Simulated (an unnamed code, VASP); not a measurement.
# Cross-check of Mo (zigzag Mo chain) between VASP and the unnamed code, part 2 of 2

Wanted: the spread between two codes on one cell, functional and k mesh. The structure shown is the end of the unnamed-code relaxation below.

VASP 6.6.1 and the unnamed code.

So far: Starting point; the unnamed code: relaxation, PBE; VASP: single point, PBE, pair 1; Comparison; the unnamed code: relaxation, LDA; VASP: single point, LDA.

**7. Comparison**

What differs besides the data sets and the points named for the pairs above, as far as they apply: the two LDA forms differ slightly; VASP's log shows a relativistic correction to its local exchange, the unnamed code's none. Total energies have different zeros and are not compared.

Both answers:

| quantity | unnamed code | VASP | difference |
| --- | --- | --- | --- |
| pressure (GPa) | -0.15 | 0.25 | -0.40 |

Forces (eV/Å; atoms numbered as in POSCAR):

| atom | unnamed code x, y, z | VASP x, y, z |
| --- | --- | --- |
| Mo1 | -0.003, 0.000, 0.000 | -0.507, 0.000, 0.000 |
| Mo2 | 0.003, 0.000, 0.000 | 0.507, 0.000, 0.000 |

The forces differ by 291 meV/Å r.m.s., where the r.m.s. force is 0.002 eV/Å in the unnamed code and 0.293 eV/Å in VASP: the atoms lie near their places of rest in the unnamed code, so a percentage would say little (all taken over all components).

**8. The unnamed code: relaxation, PBE**

This run makes the geometry at which the two programs are then compared. The cell compared in this pair holds 209.04 Å³, against 204.22 Å³ for the pair before.

The structure compared here is the end of the unnamed-code relaxation.

Contents of input.yaml:

```yaml
crystal:
  lattice:
    - [9.0, 0.0, 0.0]
    - [0.0, 7.5, 0.0]
    - [0.0, 0.0, 5.1670093134]
  atoms:
    - { symbol: Mo, position: [0.423684789, 0.5, 0.0], spin: 3.0 }
    - { symbol: Mo, position: [0.576315211, 0.5, 0.5], spin: -3.0 }
magnetization:
  spin_polarized: true
kpoints:
  mp_grid: { grid: [1, 1, 16] }
scf:
  occupations: { method: fermi_dirac, width: 0.05 }
hamiltonian:
  xc: pbe
  pseudopotentials: { kind: nc, accuracy: standard }
relax:
  cell: { fix: [a, b, alpha, beta, gamma] }
  max_steps: 60
```

Run with:

```bash
> dft run input.yaml --threads 4 --pin off --max-ram 8192MiB --backend cpu --events-out ev --progress --plain --runs-dir out
```

Numbers of over 12 decimals in the logs are rounded to 6 here.

Output:

```text
[...]
Crystal: 2 atoms, lattice volume = 348.773 Å³
Basis set: ecut = 1088.45545 eV, 28415 PW (Γ), exchange–correlation on 200×162×120 points (8 copies of the dense FFT grid, shifted against one another)
Bands: 21, of which v1, the nominal top of the filled ones, is band 14 counted from 1 (13 counted from 0)
Symmetry: 4 space group operations
[...]
-0.000000      -0.355106       0.000000
       -0.000000       0.000000      -0.007138
  P = ⅓ Tr σ = -0.1625 GPa (-1.625 kbar)
--- Relaxed structure (13 steps of the walk, 13 accepted, 1 SCFs on fresh bases) ---
[...]
cell:  # Å, volume = 209.0355 Å³
    - [9.0, 0, 0]
    - [0, 7.5, 0]
    - [0, 0, 3.096822]
  atoms:
    - { symbol: Mo, position: [0.411762, 0.5, 0.0] }
    - { symbol: Mo, position: [0.588238, 0.5, 0.5] }
[key lines of the parts left out:]
SCF converged after 8 iterations
Magnetization: -0.0000 μB (14.0000 up, 14.0000 down)
Free energy (F): -3818.745526 eV
Fermi energy:    0.458685 eV
```

Wall time 4.8 min (4 threads of Arm Neoverse V1, shared host).

**9. VASP: single point, PBE, pair 3**

The same cell, functional, mesh and smearing now go to VASP, with its own data sets.

Contents of INCAR:

```
SYSTEM = Mo
PREC = Accurate
ENCUT = 500
EDIFF = 1E-06
NELM = 200
ISMEAR = -1
SIGMA = 0.05
LREAL = .FALSE.
ALGO = Normal
GGA = PE
NBANDS = 21
ISPIN = 2
MAGMOM = 0 -0
LASPH = .TRUE.
LMAXMIX = 4
LORBIT = 11
LWAVE = .FALSE.
LCHARG = .FALSE.
ISIF = 2
GGA_COMPAT = .FALSE.
KPAR = 2
```

Contents of POSCAR:

```
Mo
1.0
    9.0000000000      0.0000000000      0.0000000000
    0.0000000000      7.5000000000      0.0000000000
    0.0000000000      0.0000000000      3.0968218002
Mo
2
Direct
    0.4117615810      0.5000000000      0.0000000000
    0.5882384190      0.5000000000      0.5000000000
```

Contents of KPOINTS:

```
Automatic mesh
0
Gamma
1 1 16
0 0 0
```

The projector-augmented-wave data sets are Mo_sv (PBE family, release 64).

Run with:

```bash
> mpirun -np 2 vasp_std
```

Output:

```text
[... set-up lines as in an earlier step ...]
 entering main loop
       N       E                     dE             d eps       ncg     rms          rms(c)
DAV:   1     0.196029156096E+03    0.19603E+03   -0.16138E+04  1036   0.102E+03
DAV:   2    -0.798743422848E+01   -0.20402E+03   -0.19697E+03   999   0.276E+02
DAV:   3    -0.178414644181E+02   -0.98540E+01   -0.94654E+01   956   0.499E+01
DAV:   4    -0.180502568488E+02   -0.20879E+00   -0.20713E+00   928   0.626E+00
[...]
DAV:  15    -0.158609572296E+02   -0.11006E-03   -0.63029E-05   682   0.325E-02    0.489E-03
DAV:  16    -0.158609638480E+02   -0.66184E-05   -0.79125E-06   647   0.130E-02    0.208E-03
DAV:  17    -0.158609640340E+02   -0.18604E-06   -0.17869E-06   712   0.792E-03
   1 F= -.15860964E+02 E0= -.15856584E+02  d E =-.875942E-02  mag=    -0.0000
```

OUTCAR, selected parts (step 9):

```text
  Total        0.1823234     -0.4702873      0.3038926      0.0000000      0.0000000      0.0000000
  in kB        1.3974395     -3.6045734      2.3292208      0.0000000      0.0000000      0.0000000
  external PRESSURE =       0.0406956 kB  Pullay stress =       0.0000000 kB

 POSITION                                       TOTAL-FORCE (eV/Angst)
 -----------------------------------------------------------------------------------
      3.70585      3.75000      0.00000        -0.222382      0.000000      0.000000
      5.29415      3.75000      1.54841         0.222382      0.000000      0.000000
 -----------------------------------------------------------------------------------
    total drift:                                0.000000     -0.000000      0.000000

  FREE ENERGIE OF THE ION-ELECTRON SYSTEM (eV)
  ---------------------------------------------------
  free  energy   TOTEN  =       -15.8609640340 eV

  energy  without entropy=      -15.8522046116  energy(sigma->0) =      -15.85658432

 magnetization (x)
# of ion       s       p       d       tot
------------------------------------------
    1        0.000   0.000  -0.000  -0.000
    2        0.000   0.000  -0.000  -0.000
--------------------------------------------------
tot          0.000   0.000  -0.000  -0.000

[... 1 part as in an earlier step ...]

[... 2 further parts left out ...]
[key lines of the parts left out:]
E-fermi :  -0.8490
```

**10. Differences**

What differs besides the data sets and the points named for the pairs above, as far as they apply: the cutoff is 1088.46 eV in the unnamed code and 500 eV in VASP. Total energies have different zeros and are not compared.

Compared:

| quantity | unnamed code | VASP | difference |
| --- | --- | --- | --- |
| pressure (GPa) | -0.16 | 0.00 | -0.17 |

Forces (eV/Å; atoms numbered as in POSCAR):

| atom | unnamed code x, y, z | VASP x, y, z |
| --- | --- | --- |
| Mo1 | 0.000, 0.000, 0.000 | -0.222, 0.000, 0.000 |
| Mo2 | 0.000, 0.000, 0.000 | 0.222, 0.000, 0.000 |

The forces differ by 128 meV/Å r.m.s., where the r.m.s. force is 0.000 eV/Å in the unnamed code and 0.128 eV/Å in VASP: the atoms lie near their places of rest in the unnamed code, so a percentage would say little (all taken over all components).

**11. Summary of results**

| Item | Value |
| --- | --- |
| r.m.s. force difference (single point, PBE, pair 1) | 193 meV/Å |
| r.m.s. force difference (single point, LDA) | 99 % of the r.m.s. force |
| r.m.s. force difference (single point, PBE, pair 3) | 128 meV/Å |

What this shows: The r.m.s. force difference is 99 % of the r.m.s. force (single point, LDA), beyond the 3 % picked in this series as the mark of a large difference. What causes the difference of the single point, PBE, pair 1 pair stays open here. What causes the difference of the single point, LDA pair stays open here. What causes the difference of the single point, PBE, pair 3 pair stays open here. 5 further pairs of this series are not shown here. Such differences can come from data sets, numerical settings and the points named under the comparisons, not from the functional's error against experiment.

[Lines on the potential files, build, host, timing and source positions are cut from VASP's logs without a mark.]

[Logs are printed without paths, hosts, clocks, repeated set-up lines and the standing remarks that a program may print on its own settings, such as how far it seeks lower states.]

[Hosts, paths, dates, database ids (printed as entryN), source tags and the programs' standing remarks are cut or masked in the printed files.]

[VASP runs that did not converge can be left out without a line of their own.]
